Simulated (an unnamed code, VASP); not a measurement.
# Cross-check of TaN (TaN(310) slab) between VASP and the unnamed code

One calculation is typed for both programs; each brings its own data sets. How far apart do they land? The cell is taken from a series of runs on this material, whose earlier steps may have relaxed, scaled, displaced or heated it; both programs get it as it stands.

Method: plane waves, with VASP 6.6.1 beside it; PBE, in the unnamed code.

## Step 1: Set-up

The cell holds 36 atoms: 18 N and 18 Ta. Its edges and angles: a = 4.420 Å, b = 6.989 Å, c = 26.881 Å, α = 90.0°, β = 90.0°, γ = 90.0°. It derives from TaN. Slab of TaN cut on (3 1 0), 11.9 A thick, 1 x 1 surface cells, both faces free; (so at first; earlier steps may have moved the atoms). Lattice constants are starting values near those of PBE. Vacuum lies along c.

As a file:

```
N Ta
1.0
     4.42000    0.00000    0.00000
     0.00000    6.98863    0.00000
     0.00000    0.00000   26.88068
N Ta
18 18
Direct
  0.00000 0.93441 0.27930
  0.50000 0.23729 0.29069
  0.00000 0.50825 0.32251
  0.50000 0.80065 0.35848
  0.00000 0.10057 0.38598
  0.50000 0.40511 0.41243
  0.00000 0.72522 0.42875
  0.50000 0.01066 0.45593
  0.00000 0.31352 0.48464
  0.50000 0.58648 0.51536
  0.00000 0.88934 0.54407
  0.50000 0.17478 0.57125
  0.00000 0.49489 0.58757
  0.50000 0.79943 0.61402
  0.00000 0.09935 0.64152
  0.50000 0.39175 0.67749
  0.00000 0.66271 0.70931
  0.50000 0.96559 0.72070
  0.50000 0.93856 0.28889
  0.00000 0.21019 0.31224
  0.50000 0.48674 0.33223
  0.00000 0.78107 0.34842
  0.50000 0.11389 0.37958
  0.00000 0.41615 0.40624
  0.50000 0.70591 0.43691
  0.00000 0.00748 0.46592
  0.50000 0.28738 0.49334
  0.00000 0.61262 0.50666
  0.50000 0.89252 0.53408
  0.00000 0.19409 0.56309
  0.50000 0.48385 0.59376
  0.00000 0.78611 0.62042
  0.50000 0.11893 0.65158
  0.00000 0.41326 0.66777
  0.50000 0.68981 0.68776
  0.00000 0.96144 0.71111
```

## Step 2: VASP: single point, PBE

A single point takes one fixed geometry, so differences don't come from the geometry; what else differs is listed under the comparison.

Lines of VASP's logs that name or quote its potential files are left out.

Contents of INCAR:

```
SYSTEM = TaN
PREC = Accurate
ENCUT = 520
EDIFF = 1E-06
NELM = 120
ISMEAR = -1
SIGMA = 0.1
LREAL = Auto
ALGO = Normal
GGA = PE
NBANDS = 172
LASPH = .TRUE.
LORBIT = 11
LWAVE = .FALSE.
LCHARG = .FALSE.
ISIF = 2
GGA_COMPAT = .FALSE.
KPAR = 4
```

Contents of POSCAR:

```
TaN
1.0
    4.4200000000      0.0000000000      0.0000000000
    0.0000000000      6.9886300000      0.0000000000
    0.0000000000      0.0000000000     26.8806800000
N Ta
18 18
Direct
    0.0000000000      0.9344100000      0.2793000000
    0.5000000000      0.2372900000      0.2906900000
    0.0000000000      0.5082500000      0.3225100000
    0.5000000000      0.8006500000      0.3584800000
    0.0000000000      0.1005700000      0.3859800000
    0.5000000000      0.4051100000      0.4124300000
    0.0000000000      0.7252200000      0.4287500000
    0.5000000000      0.0106600000      0.4559300000
    0.0000000000      0.3135200000      0.4846400000
    0.5000000000      0.5864800000      0.5153600000
    0.0000000000      0.8893400000      0.5440700000
    0.5000000000      0.1747800000      0.5712500000
    0.0000000000      0.4948900000      0.5875700000
    0.5000000000      0.7994300000      0.6140200000
    0.0000000000      0.0993500000      0.6415200000
    0.5000000000      0.3917500000      0.6774900000
    0.0000000000      0.6627100000      0.7093100000
    0.5000000000      0.9655900000      0.7207000000
    0.5000000000      0.9385600000      0.2888900000
    0.0000000000      0.2101900000      0.3122400000
    0.5000000000      0.4867400000      0.3322300000
    0.0000000000      0.7810700000      0.3484200000
    0.5000000000      0.1138900000      0.3795800000
    0.0000000000      0.4161500000      0.4062400000
    0.5000000000      0.7059100000      0.4369100000
    0.0000000000      0.0074800000      0.4659200000
    0.5000000000      0.2873800000      0.4933400000
    0.0000000000      0.6126200000      0.5066600000
    0.5000000000      0.8925200000      0.5340800000
    0.0000000000      0.1940900000      0.5630900000
    0.5000000000      0.4838500000      0.5937600000
    0.0000000000      0.7861100000      0.6204200000
    0.5000000000      0.1189300000      0.6515800000
    0.0000000000      0.4132600000      0.6677700000
    0.5000000000      0.6898100000      0.6877600000
    0.0000000000      0.9614400000      0.7111100000
```

Contents of KPOINTS:

```
Automatic mesh
0
Gamma
8 5 1
0 0 0
```

Potentials, in the order of the species: N and Ta_pv (PBE family, release 64).

Command:

```
$ mpirun -np 4 vasp_std
```

Numbers of over 12 decimals in the logs are rounded to 6 here.

The program printed:

```text
[banner, memory and clock lines left out]
running    4 mpi-ranks, on    1 nodes
[...]
LDA part: xc-table for (Slater+PW92), standard interpolation
 POSCAR, INCAR and KPOINTS ok, starting setup
[...]
entering main loop
       N       E                     dE             d eps       ncg     rms          rms(c)
DAV:   1     0.301414017010E+04    0.30141E+04   -0.15859E+05  6072   0.158E+03
DAV:   2    -0.184647164315E+03   -0.31988E+04   -0.31245E+04  6044   0.451E+02
DAV:   3    -0.434179762813E+03   -0.24953E+03   -0.24486E+03  6552   0.116E+02
DAV:   4    -0.445036603685E+03   -0.10857E+02   -0.10677E+02  6280   0.232E+01
[...]
DAV:  29    -0.389428782849E+03   -0.83098E-05   -0.58789E-07  3744   0.776E-04    0.283E-04
DAV:  30    -0.389428784546E+03   -0.16972E-05   -0.11048E-07  3464   0.499E-04    0.165E-04
DAV:  31    -0.389428785172E+03   -0.62541E-06   -0.55406E-08  3216   0.294E-04
   1 F= -.38942879E+03 E0= -.38920691E+03  d E =-.443758E+00
```

Parts of OUTCAR (step 2):

```text
  Total      -38.0928388      2.5726927      2.7143946      0.0000000      0.1346250      0.0000000
  in kB      -73.5020332      4.9641389      5.2375599      0.0000000      0.2597656      0.0000000
  external PRESSURE =     -21.1001115 kB  Pullay stress =       0.0000000 kB

 POSITION                                       TOTAL-FORCE (eV/Angst)
 -----------------------------------------------------------------------------------
      0.00000      6.53025      7.50777         0.000000      0.042392      0.010454
      2.21000      1.65833      7.81394         0.000000      0.005158      0.034955
      0.00000      3.55197      8.66929         0.000000     -0.032980     -0.070164
      2.21000      5.59545      9.63619         0.000000     -0.072109      0.033318
      0.00000      0.70285     10.37540         0.000000      0.004309     -0.019899
      2.21000      2.83116     11.08640         0.000000      0.028491     -0.012911
      0.00000      5.06829     11.52509         0.000000     -0.007595     -0.003500
      2.21000      0.07450     12.25571         0.000000      0.162976     -0.186931
      0.00000      2.19108     13.02745         0.000000     -0.060806     -0.074050
      2.21000      4.09869     13.85323         0.000000      0.060806      0.074050
      0.00000      6.21527     14.62497         0.000000     -0.162976      0.186931
      2.21000      1.22147     15.35559         0.000000      0.007595      0.003500
      0.00000      3.45860     15.79428         0.000000     -0.028491      0.012911
      2.21000      5.58692     16.50528         0.000000     -0.004309      0.019899
[...]
-----------------------------------------------------------------------------------
    total drift:                                0.000000     -0.000010      0.000101

  FREE ENERGIE OF THE ION-ELECTRON SYSTEM (eV)
  ---------------------------------------------------
  free  energy   TOTEN  =      -389.4287851717 eV

  energy  without entropy=     -388.9850271990  energy(sigma->0) =     -389.20690619

[... 2 further parts left out ...]
[key lines of the parts left out:]
E-fermi :   2.2399
```

## Step 3: unnamed code: single point, PBE

The unnamed code runs on its default PAW (the set named soft_2) files.

The same cell, functional, mesh and smearing now go to the unnamed code, which takes its cutoff from its data sets.

Contents of input.yaml:

```yaml
crystal:
  lattice:
    - [4.42, 0.0, 0.0]
    - [0.0, 6.98863, 0.0]
    - [0.0, 0.0, 26.88068]
  atoms:
    - { symbol: "N", position: [1.0, 0.93441, 0.2793] }
    - { symbol: Ta, position: [0.5, 0.93856, 0.28889] }
    - { symbol: Ta, position: [1.0, 0.21019, 0.31224] }
    - { symbol: "N", position: [0.5, 0.23729, 0.29069] }
    - { symbol: "N", position: [1.0, 0.50825, 0.32251] }
    - { symbol: Ta, position: [0.5, 0.48674, 0.33223] }
    - { symbol: Ta, position: [1.0, 0.78107, 0.34842] }
    - { symbol: "N", position: [0.5, 0.80065, 0.35848] }
    - { symbol: "N", position: [1.0, 0.10057, 0.38598] }
    - { symbol: Ta, position: [0.5, 0.11389, 0.37958] }
    - { symbol: Ta, position: [1.0, 0.41615, 0.40624] }
    - { symbol: "N", position: [0.5, 0.40511, 0.41243] }
    - { symbol: "N", position: [0.0, 0.72522, 0.42875] }
    - { symbol: Ta, position: [0.5, 0.70591, 0.43691] }
    - { symbol: Ta, position: [1.0, 0.00748, 0.46592] }
    - { symbol: "N", position: [0.5, 0.01066, 0.45593] }
    - { symbol: "N", position: [0.0, 0.31352, 0.48464] }
    - { symbol: Ta, position: [0.5, 0.28738, 0.49334] }
    - { symbol: Ta, position: [1.0, 0.61262, 0.50666] }
    - { symbol: "N", position: [0.5, 0.58648, 0.51536] }
    - { symbol: "N", position: [1.0, 0.88934, 0.54407] }
    - { symbol: Ta, position: [0.5, 0.89252, 0.53408] }
    - { symbol: Ta, position: [0.0, 0.19409, 0.56309] }
    - { symbol: "N", position: [0.5, 0.17478, 0.57125] }
    - { symbol: "N", position: [1.0, 0.49489, 0.58757] }
    - { symbol: Ta, position: [0.5, 0.48385, 0.59376] }
    - { symbol: Ta, position: [1.0, 0.78611, 0.62042] }
    - { symbol: "N", position: [0.5, 0.79943, 0.61402] }
    - { symbol: "N", position: [0.0, 0.09935, 0.64152] }
    - { symbol: Ta, position: [0.5, 0.11893, 0.65158] }
    - { symbol: Ta, position: [1.0, 0.41326, 0.66777] }
    - { symbol: "N", position: [0.5, 0.39175, 0.67749] }
    - { symbol: "N", position: [1.0, 0.66271, 0.70931] }
    - { symbol: Ta, position: [0.5, 0.68981, 0.68776] }
    - { symbol: Ta, position: [1.0, 0.96144, 0.71111] }
    - { symbol: "N", position: [0.5, 0.96559, 0.7207] }
kpoints:
  mp_grid: { grid: [8, 5, 1] }
hamiltonian:
  xc: pbe
scf:
  occupations: { method: fermi_dirac, width: 0.1 }
output:
  forces: true
  populations: true
  dos:
    method: { smearing: { sigma: 0.08 } }
    de: 0.1
    projected: { site_lists: { "N": ["N"], Ta: [Ta] } }
  eigenvalues: true
  write_density: true
  write_potential: true
  volumetric_format: npy
```

Command:

```
$ dft run input.yaml --threads 6 --pin off --max-ram 102400MiB --backend cuda --events-out ev --progress --plain --runs-dir out
```

The program printed:

```text
Engine: dft, x86_64-unknown-linux-gnu
Pseudopotentials: kind: paw
Pseudopotential: N, paw, valence charge 5, recommended cutoff 420 eV (normal), N.paw
Pseudopotential: Ta, paw, valence charge 13, recommended cutoff 420 eV (normal), Ta.paw
Functional definition: PBE
  parameter kappa = 0.804
  parameter beta = 0.066725
  exchange = pbe_x(kappa = kappa, mu = beta*pi^2/3)
  correlation = pbe_c(beta = beta)
concurrent solve slots: 5 of 6 are kept, ahead of what memory takes: no pass of the eigensolver takes more rounds on 5
device memory: the entry about to start is reckoned to put 14.4 GiB on a device that reports 78.6 GiB free
GPU FFT provider: cuFFT
GPU libraries: cuBLAS 13.8.2, cuFFT 12.4.0, cuSOLVER 12.3.4
Crystal: 36 atoms, lattice volume = 830.337 Å³
Basis set: ecut = 420 eV, 16245 PW (Γ), exchange–correlation on 60×96×360 points (8 copies of the dense FFT grid, shifted against one another)
Bands: 198, of which v1, the nominal top of the filled ones, is band 162 counted from 1 (161 counted from 0)
Symmetry: 4 space group operations
Space group: P21/m (ITA 11), of the structure as read, at distance tolerance 9.4e-5 Å
k-points: 15 of 40
Non-local potential: N, projectors of the file, l = 0: 2, l = 1: 2, l = 2: 1
Non-local potential: Ta, projectors of the file, l = 0: 3, l = 1: 2, l = 2: 2, l = 3: 1
PAW form: soft (Blöchl's): semilocal exchange-correlation on the pseudo side does not see the compensation charge
PAW one-centre angular grid: N, 110 points (default); XC on 64 Gauss nodes
PAW one-centre angular grid: Ta, 590 points (default); XC on 64 Gauss nodes
Initial density: superposition of atomic densities (neutral atoms: chi_scale 0, normalization atom), corrected by the library's trained network
Initial wavefunctions: pseudopotential atomic-orbital guess
GPU buffer pool allocated for 259200 grid points (all kernels)
GPU transforms: local potential and band sums: pruned to the plane-wave sphere, on 30×48×180
Functional: x = pbe(κ = 0.804, μ = 0.219515), c = pbe(β = 0.066725)
SCF iter   1: F=—  HF=-185719.065566 eV  |F-HF|=—  |Δ(HF+E_count)|=         —  Δρ=6.58e-3  dr2=1.79e0  ethr=1.77e-3  ⟨swp⟩=8.1  Hψ=14537  notcnv=0  defer=18
preconditioner: auto → LDOS  [metal: Δε(μ)=0.007 eV  Ē_g=9.027 eV  σ=0.100 eV  W_gap=0.02  n_scr=176 (ndim 8)  ℏωp=17.3 eV  f_vac=0.477  D(μ)=13.07/eV (n_scr^D=58)  β→1.0]
SCF iter   2: F=—  HF=-185718.975005 eV  |F-HF|=—  |Δ(HF+E_count)|=   9.06e-2  Δρ=2.56e-3  dr2=9.01e-2  ethr=5.53e-4  ⟨swp⟩=3.3  Hψ=4813  notcnv=0  defer=3
SCF iter   3: F=—  HF=-185718.965312 eV  |F-HF|=—  |Δ(HF+E_count)|=   9.69e-3  Δρ=8.55e-4  dr2=1.21e-2  ethr=2.78e-5  ⟨swp⟩=2.6  Hψ=4775  notcnv=0  defer=3
SCF iter   4: F=—  HF=-185718.965302 eV  |F-HF|=—  |Δ(HF+E_count)|=   9.98e-6  Δρ=2.11e-4  dr2=1.05e-3  ethr=3.73e-6  ⟨swp⟩=2.4  Hψ=4523  notcnv=0  defer=3
SCF iter   5: F=—  HF=-185718.962497 eV  |F-HF|=—  |Δ(HF+E_count)|=   2.81e-3  Δρ=5.87e-5  dr2=5.22e-5  ethr=3.25e-7  ⟨swp⟩=2.3  Hψ=4586  notcnv=0  defer=3
SCF iter   6: F=—  HF=-185718.965117 eV  |F-HF|=—  |Δ(HF+E_count)|=   2.62e-3  Δρ=2.08e-5  dr2=5.27e-6  ethr=1.61e-8  ⟨swp⟩=2.6  Hψ=5372  notcnv=0  defer=3
SCF iter   7: F=—  HF=-185718.965118 eV  |F-HF|=—  |Δ(HF+E_count)|=   1.45e-6  Δρ=6.68e-6  dr2=6.30e-7  ethr=1.63e-9  ⟨swp⟩=3.3  Hψ=5816  notcnv=0  defer=3
SCF iter   8: F=-185718.965118 eV  HF=-185718.965118 eV  |F-HF|=3.21e-8  |Δ(HF+E_count)|=   3.99e-7  Δρ=2.04e-6  dr2=6.08e-8  ethr=3.09e-11  ⟨swp⟩=22.5  Hψ=28367  notcnv=0
SCF 1 converged in 8 iterations: F = -185718.965118 eV  dr2 = 6.08e-8
  greatest PAW one-centre occupation: 0.999 electrons in one spin orbital (limit 2), on the Ta atom at site 34 (counted from 0), in its partial waves of l = 0
[...]
atom  36  N      0.00000000    -0.06114752    -0.04696187
  max |Σ_I F_I| component: 2.08e-17 eV/Å
--- Band table (eV; the first three rows and the last of 15) ---
  k-point 0: bands = [... 158 lower, 6.6128, 6.7752, 6.8681, 7.2364, 7.3485, 7.4672, 7.4826, 7.8374, ... 32 higher]
  k-point 1: bands = [... 158 lower, 6.7622, 6.8187, 7.1214, 7.1627, 7.2293, 7.5104, 7.5216, 7.8461, ... 32 higher]
  k-point 2: bands = [... 158 lower, 6.7299, 6.9082, 7.1846, 7.3566, 7.4070, 7.5811, 7.7352, 7.8215, ... 32 higher]
  k-point 14: bands = [... 158 lower, 8.1398, 8.1398, 8.2589, 8.2589, 8.5833, 8.5833, 8.7248, 8.7248, ... 32 higher]
--- Löwdin populations: 36 sites ---
  site symbol       q [e]
     0      N      5.7577
     1     Ta     12.1975
     2     Ta     12.0944
     3      N      5.6915
     4      N      5.6539
     5     Ta     12.2789
     6     Ta     12.1242
     7      N      5.7045
     8      N      5.7387
     9     Ta     12.2402
    10     Ta     12.2995
    11      N      5.7272
    12      N      5.7169
    13     Ta     12.1811
    14     Ta     12.2104
    15      N      5.7007
    16      N      5.7181
    17     Ta     12.1950
    18     Ta     12.1950
    19      N      5.7181
    20      N      5.7007
    21     Ta     12.2104
    22     Ta     12.1811
    23      N      5.7169
[...]
28      N      5.7045
    29     Ta     12.1242
    30     Ta     12.2789
    31      N      5.6539
    32      N      5.6915
    33     Ta     12.0944
    34     Ta     12.1975
    35      N      5.7577
  spilling = 0.004752 (of n_electrons = 324.000000)
```

Wall time 8.2 s (1 × NVIDIA H100 80GB HBM3 with 6 threads of AMD EPYC 7R13 (Zen 3), shared host); peak memory 1.5 GiB.

## Step 4: Side by side

Known differences besides the potentials themselves: the data sets hold 324 valence electrons in the unnamed code (on its default PAW (the set named soft_2) files) and 288 in VASP; the cutoff is 420 eV in the unnamed code and 520 eV in VASP (PREC = Accurate, projectors in real space). Total energies have different zeros and are not compared.

Forces on 8 of the 36 atoms, those with the largest forces and the largest differences (eV/Å; atoms numbered as in POSCAR):

```csv
atom,"unnamed code x, y, z","VASP x, y, z"
N8,"0.000, 0.165, -0.189","0.000, 0.163, -0.187"
N11,"0.000, -0.165, 0.189","0.000, -0.163, 0.187"
N18,"0.000, -0.061, -0.047","0.000, -0.042, -0.010"
Ta19,"0.000, -0.122, -0.060","0.000, -0.137, -0.103"
Ta26,"0.000, -0.164, 0.063","0.000, -0.163, 0.074"
Ta29,"0.000, 0.164, -0.063","0.000, 0.163, -0.074"
Ta34,"0.000, -0.119, 0.098","0.000, -0.129, 0.110"
Ta36,"0.000, 0.122, 0.060","0.000, 0.137, 0.103"
```

The forces differ by 11 meV/Å r.m.s., which is 16.9 % of the r.m.s. force of 0.067 eV/Å (both taken over all components). Where the cell holds vacuum, a pressure given here is an average over it and none of the material.

## Step 5: What came out

| Item | Value |
| --- | --- |
| r.m.s. force difference (single point, PBE) | 11 meV/Å |

**Reading.** The r.m.s. force difference is 11 meV/Å (single point, PBE), within the 12 meV/Å picked in this series as the mark of a large difference. The data sets hold unlike numbers of valence electrons (324 in the unnamed code and 288 in VASP), so part of the differences may come from the potentials. How closely two codes agree says nothing of how well the functional describes the real material.

[Lines on the potential files, build, host, timing and source positions are cut from VASP's logs without a mark.]

[Logs are printed without paths, hosts, clocks, repeated set-up lines and the standing remarks that a program may print on its own settings, such as how far it seeks lower states.]

[Hosts, paths, dates, database ids (printed as entryN), source tags and the programs' standing remarks are cut or masked in the printed files.]

[VASP runs that did not converge can be left out without a line of their own.]
